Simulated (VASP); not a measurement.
Given:

```
CELL_PARAMETERS angstrom
      0.00000     2.57000     2.57000
      2.57000     0.00000     2.57000
      2.57000     2.57000     0.00000
ATOMIC_POSITIONS crystal
  Li 0.00000 0.00000 0.00000
  Cl 0.53891 0.46109 0.46109
```

Calculation: PBE GGA, VASP's PBE PAW potentials (set 64) (plane waves; VASP). Settings: 600 eV cut-off, 8×8×8 Γ-centred mesh, Gaussian smearing of 0.050 eV, potentials Li_sv Cl.

### Question
Estimate the energy per atom (σ→0), largest force, band gap (on the k-mesh) with the smallest direct gap where there is one.

### Answer

| Property | Value |
|---|---|
| band gap (on the k-mesh) | 6.28 eV |
| smallest direct gap (on the k-mesh) | 6.28 eV |
| energy per atom (σ→0) | -3.685 eV/atom |
| largest force | 0.179 eV/Å |

The absolute energy has meaning only against runs of the same code, potentials and settings.

The compound is LiCl in the rock salt structure. This cell was strained or had an atom moved on purpose.
